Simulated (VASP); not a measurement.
Input:

```
TiB2
1.0
    1.50441    -2.67667     0.00000
    1.50441     2.67667     0.00000
    0.00000     0.00000     3.17694
Ti B
1 2
Cartesian
  0.00000   0.00000   0.00000
  1.50441   0.89222   1.58847
  1.57321  -0.89222   1.58847
```

The numbers are results of PBE GGA, VASP's PBE PAW potentials (set 64) (plane waves; VASP), not measurements. Numerical set-up: 520 eV cut-off, 10×10×9 Γ-centred mesh, first-order Methfessel-Paxton smearing of 0.10 eV, potentials Ti_sv B.

### Question
Give the force on each atom (eV/Å).

### Answer

| atom | Fx | Fy | Fz |
|---|---|---|---|
| Ti1 | 0.529 | 0.023 | 0.000 |
| B2 | 0.813 | -0.154 | 0.000 |
| B3 | -1.342 | 0.131 | 0.000 |

### Question
Give the stress tensor in GPa (positive for a compressed cell).

### Answer

```
 6.50  -1.46   0.00
-1.46  -9.34   0.00
 0.00   0.00   6.27
```
The pressure is its mean diagonal, 1.14 GPa.

The compound is TiB2 in the AlB2 type structure. The cell was not relaxed at this level, atoms are displaced from their ideal sites.
